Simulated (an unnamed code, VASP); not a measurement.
# Mg3SnO in two plane-wave programs, part 2 of 2

Wanted: the spread between two codes on one cell, functional and k mesh. The cell is generated by rule, not measured, and may not be a known phase. The cell is taken from a series of runs on this material, whose earlier steps may have relaxed, scaled, displaced or heated it; both programs get it as it stands.

VASP 6.6.1 and the unnamed code.

So far: The structure; VASP: relaxation of cell and atoms, PBE.

The structure was built from a prototype and need not be the compound's stable phase.

**3. The unnamed code: relaxation of cell and atoms, PBE**

Level of this step: the unnamed code beside VASP: Kohn-Sham DFT, plane waves, PBE (unnamed code).

The unnamed code runs on its default PAW (the set named soft_2) files.

The same cell, functional, mesh and smearing now go to the unnamed code, which takes its cutoff from its data sets.

File input.yaml:

```yaml
crystal:
  lattice:
    - [3.89897514, 0.0, 0.0]
    - [0.0, 3.89897514, 0.0]
    - [0.0, 0.0, 3.89897514]
  atoms:
    - { symbol: Sn, position: [0.0, 0.0, 0.0] }
    - { symbol: O, position: [0.5, 0.5, 0.5] }
    - { symbol: Mg, position: [0.5, 0.5, 0.0] }
    - { symbol: Mg, position: [0.5, 0.0, 0.5] }
    - { symbol: Mg, position: [0.0, 0.5, 0.5] }
kpoints:
  mp_grid: { grid: [6, 6, 6] }
hamiltonian:
  xc: pbe
scf:
  occupations: { method: fermi_dirac, width: 0.02 }
relax:
  f_tol: 0.01
  max_steps: 100
  cell: {}
output:
  write_density: true
  write_potential: true
  elf: true
  volumetric_format: npy
```

Launch:

```console
dft run input.yaml --threads 4 --pin off --max-ram 17510MiB --backend cpu --events-out ev --progress --plain --runs-dir out
```

Numbers of over 12 decimals in the logs are rounded to 6 here.

The program printed:

```text
Engine: dft, aarch64-unknown-linux-gnu
Pseudopotentials: kind: paw
Pseudopotential: Sn, paw, valence charge 14, recommended cutoff 420 eV (normal), Sn.paw
Pseudopotential: O, paw, valence charge 6, recommended cutoff 420 eV (normal), O.paw
Pseudopotential: Mg, paw, valence charge 10, recommended cutoff 420 eV (normal), Mg.paw
Functional definition: PBE
  parameter kappa = 0.804
  parameter beta = 0.066725
  exchange = pbe_x(kappa = kappa, mu = beta*pi^2/3)
  correlation = pbe_c(beta = beta)
Crystal: 5 atoms, lattice volume = 59.272 Å³
Basis set: ecut = 420 eV, 1189 PW (Γ), exchange–correlation on 54×54×54 points (8 copies of the dense FFT grid, shifted against one another)
Bands: 30, of which v1, the nominal top of the filled ones, is band 25 counted from 1 (24 counted from 0)
Symmetry: 48 space group operations
Space group: Pm-3m (ITA 221), of the structure as read, at distance tolerance 3.9e-5 Å
k-points: 20 of 216
Non-local potential: Sn, projectors of the file, l = 0: 2, l = 1: 2, l = 2: 2, l = 3: 2
Non-local potential: O, projectors of the file, l = 0: 2, l = 1: 2, l = 2: 1
Non-local potential: Mg, projectors of the file, l = 0: 3, l = 1: 2, l = 2: 1
PAW form: soft (Blöchl's): semilocal exchange-correlation on the pseudo side does not see the compensation charge
PAW one-centre angular grid: Sn, 590 points (default); XC on 64 Gauss nodes
PAW one-centre angular grid: O, 110 points (default); XC on 64 Gauss nodes
PAW one-centre angular grid: Mg, 110 points (default); XC on 64 Gauss nodes
Initial density: superposition of atomic densities (neutral atoms: chi_scale 0, normalization atom), corrected by the library's trained network
Initial wavefunctions: pseudopotential atomic-orbital guess
Functional: x = pbe(κ = 0.804, μ = 0.219515), c = pbe(β = 0.066725)
SCF iter   1: F=—  HF=-12362.673475 eV  |F-HF|=—  |Δ(HF+E_count)|=         —  Δρ=4.06e-3  dr2=1.38e-2  ethr=1.77e-3  ⟨swp⟩=7.9  Hψ=3027  notcnv=0
preconditioner: auto → Resta (q_TF=auto, 2.652 Å⁻¹)  ε∞=3.1  [insulator: Δε(μ)=0.341 eV  Ē_g=17.169 eV  σ=0.020 eV  W_gap=1.00  n_scr=18 (ndim 8)  ℏωp=24.6 eV  f_vac=0.000  D(μ)=0.00/eV (n_scr^D=0)  ε∞_Penn≈3.1]
SCF iter   2: F=—  HF=-12362.670524 eV  |F-HF|=—  |Δ(HF+E_count)|=   2.95e-3  Δρ=2.28e-3  dr2=3.73e-3  ethr=2.75e-5  ⟨swp⟩=2.1  Hψ=943  notcnv=0  defer=16
SCF iter   3: F=—  HF=-12362.669911 eV  |F-HF|=—  |Δ(HF+E_count)|=   6.12e-4  Δρ=1.28e-3  dr2=7.92e-4  ethr=7.46e-6  ⟨swp⟩=2.0  Hψ=928  notcnv=0  defer=16
SCF iter   4: F=—  HF=-12362.669708 eV  |F-HF|=—  |Δ(HF+E_count)|=   2.03e-4  Δρ=1.70e-4  dr2=8.76e-6  ethr=1.58e-6  ⟨swp⟩=2.0  Hψ=875  notcnv=0  defer=16
SCF iter   5: F=—  HF=-12362.670268 eV  |F-HF|=—  |Δ(HF+E_count)|=   5.60e-4  Δρ=7.42e-5  dr2=1.66e-6  ethr=1.75e-8  ⟨swp⟩=2.0  Hψ=1084  notcnv=0  defer=16
SCF iter   6: F=—  HF=-12362.670267 eV  |F-HF|=—  |Δ(HF+E_count)|=   1.17e-6  Δρ=2.10e-5  dr2=1.43e-7  ethr=3.32e-9  ⟨swp⟩=2.0  Hψ=1057  notcnv=0  defer=16
SCF iter   7: F=-12362.670267 eV  HF=-12362.670267 eV  |F-HF|=4.58e-9  |Δ(HF+E_count)|=   7.52e-8  Δρ=3.50e-6  dr2=3.29e-9  ethr=2.00e-10  ⟨swp⟩=8.1  Hψ=3854  notcnv=0
SCF 1 converged in 7 iterations: F = -12362.670267 eV  dr2 = 3.29e-9
  greatest PAW one-centre occupation: 1.000 electrons in one spin orbital (limit 2), on the Mg atom at site 4 (counted from 0), in its partial waves of l = 0
relax step   1: F+E_penalty+E_count = -12362.67026677 eV  Δ(F+E_penalty+E_count) = +0.000e0 eV  max|allowed force component| = 3.300e-29 eV/Å  Δτ_max = 0.0000 Å  P = +51.952 GPa  Ω = 59.272 Å³  (7 SCF iters, dr2 threshold 1.00e-7 eV, accepted)
[...]
relax step   8: F+E_penalty+E_count = -12365.69398510 eV  Δ(F+E_penalty+E_count) = -1.268e-2 eV  max|allowed force component| = 3.067e-29 eV/Å  Δτ_max = 0.0000 Å  P = +0.379 GPa  Ω = 84.112 Å³  energy of the carried Pulay correction = -1.939e-3 eV  (5 SCF iters, dr2 threshold 5.00e-7 eV, accepted)
[...]
relax step   9: F+E_penalty+E_count = -12365.69402312 eV  Δ(F+E_penalty+E_count) = -3.802e-5 eV  max|allowed force component| = 1.545e-29 eV/Å  Δτ_max = 0.0000 Å  P = +0.017 GPa  Ω = 84.536 Å³  energy of the carried Pulay correction = -2.421e-3 eV  (4 SCF iters, dr2 threshold 3.58e-7 eV, accepted)
[...]
relax step  10: F+E_penalty+E_count = -12365.69641964 eV  Δ(F+E_penalty+E_count) = -2.397e-3 eV  max|allowed force component| = 4.957e-30 eV/Å  Δτ_max = 0.0000 Å  P = +0.025 GPa  Ω = 84.536 Å³  stress off target by 2.46e-2 GPa  SCF on the basis re-selected at this cell (its energy is not comparable with the rows above)  (7 SCF iters)
basis re-selected at this cell: Δ(F+E_penalty+E_count) = -2.397e-3 eV, ΔP = +0.008 GPa vs the last step (what re-selecting the basis moved, of the pressure what is left beyond the Pulay correction that the steps carried, after the strain that the cell walked since its last selection, with what the two solves' SCF thresholds leave and, on support functions, any second-order correction that the steps lacked; it is no m [...]
SCF converged after 7 iterations
Free energy (F): -12365.696420 eV
Harris-Foulkes:  -12365.696420 eV  (|F-HF|=9.09e-12)
Internal energy: -12365.694831 eV  (E = F + TS)
E sigma→0 (E₀):  -12365.695625 eV
Entropy (-TS):   -0.001589 eV (-0.318 meV/atom)
Fermi energy:    9.663380 eV
--- Per-component energies (eV) ---
  E_band       = -1073.537705
  E_kinetic    = 593.922716
  E_local      = -5639.535055  (includes V_loc(G=0)·N_el)
  E_nonlocal   = 301.317804
  E_hartree    = 2227.793661
  E_xc         = -545.289629
  E_vxc        = -305.423943  (∫ρ·V_xc dr)
  E_paw        = -5173.901663  (= ΣΔE_a)
  E_vpaw       = -479.408921  (= ΣTr[D̂ρ^β])
  E_aug_tail   = 0.002395  (compensation charges beyond the density's cutoff)
  E_ewald      = -4130.005059
  E_smearing   = -0.001589  (= −TS)
  E_closure    = 0.000000  (closes the sum)
  Σ components = -12365.696420   (vs F -12365.696420, Δ=0.00e0)
--- Forces (eV/Å), atoms counted from 1 ---
  atom   1  Sn    -0.00000000     0.00000000     0.00000000
  atom   2  O      0.00000000    -0.00000000    -0.00000000
  atom   3  Mg    -0.00000000     0.00000000    -0.00000000
  atom   4  Mg     0.00000000    -0.00000000    -0.00000000
  atom   5  Mg     0.00000000     0.00000000     0.00000000
  max |Σ_I F_I| component: 6.77e-30 eV/Å
--- Stress (GPa, compression-positive) ---
        0.024565       0.000000       0.000000
        0.000000       0.024565       0.000000
        0.000000       0.000000       0.024565
  P = ⅓ Tr σ = 0.0246 GPa (0.246 kbar)
--- Band table (eV; the first three rows and the last of 20) ---
  k-point 0: bands = [... 21 lower, 3.8474, 9.1443, 9.1443, 9.1443, 10.0825, 10.0825, 11.0944, 15.4549, ... 1 higher]
  k-point 1: bands = [... 21 lower, 3.8891, 7.5220, 9.1121, 9.1121, 10.2762, 10.8785, 12.6511, 14.3781, ... 1 higher]
  k-point 2: bands = [... 21 lower, 3.9770, 5.8261, 9.0299, 9.0299, 10.8194, 11.7846, 13.5764, 13.5764, ... 1 higher]
  k-point 19: bands = [... 21 lower, 3.4035, 6.1273, 6.1273, 6.1273, 11.0093, 11.0093, 11.0093, 13.0691, ... 1 higher]
--- Relaxed structure (8 steps of the walk, 8 accepted, 2 SCFs on fresh bases) ---
  F+E_penalty+E_count = -12365.69641964 eV   max|allowed force component| = 4.957e-30 eV/Å   (the final SCF, on the basis selected at the relaxed cell)
  cell:  # Å, volume = 84.5356 Å³
    - [4.388808, 0, 0]
    - [0, 4.388808, 0]
    - [0, 0, 4.388808]
  atoms:
    - { symbol: Sn, position: [0, 0, 0] }
    - { symbol: O, position: [0.5, 0.5, 0.5] }
    - { symbol: Mg, position: [0.5, 0.5, 0] }
    - { symbol: Mg, position: [0.5, 0, 0.5] }
    - { symbol: Mg, position: [0, 0.5, 0.5] }
```

Run time: 13 s. Hardware: 4 threads of Arm Neoverse N1, shared host; peak memory 0.4 GiB.

The column dr2 measures how far the density is from self-consistency, as an energy; F and HF (Harris–Foulkes) agree once it is small.

**4. Side by side**

Known differences besides the potentials themselves: the data sets hold 50 valence electrons in the unnamed code (on its default PAW (the set named soft_2) files) and 26 in VASP; the cutoff is 420 eV in the unnamed code and 600 eV in VASP; the unnamed code adds a Pulay correction to the stress that steers its cell, VASP none. Total energies have different zeros and are not compared.

Compared:

```
                                         quantity  unnamed  VASP  difference
                                      volume (Å³)   84.54  84.09     +0.53 %
edge a after relaxation, in the typed setting (Å)   4.389  4.381     +0.18 %
```

**5. Summary of results**

```
difference in volume (relaxation of cell and atoms, PBE) : 0.53 %
```

**Reading.** The difference in volume is 0.53 % (relaxation of cell and atoms, PBE), within the 1.2 % picked in this series as the mark of a large difference, as far as the stopping tolerances let one tell. The data sets hold unlike numbers of valence electrons (50 in the unnamed code and 26 in VASP), so part of the differences may come from the potentials. Such differences can come from data sets, numerical settings and the points named under the comparisons, not from the functional's error against experiment.

[Lines on the potential files, build, host, timing and source positions are cut from VASP's logs without a mark.]

[Logs are printed without paths, hosts, clocks, repeated set-up lines and the standing remarks that a program may print on its own settings, such as how far it seeks lower states.]

[Hosts, paths, dates, database ids (printed as entryN), source tags and the programs' standing remarks are cut or masked in the printed files.]

[VASP runs that did not converge can be left out without a line of their own.]
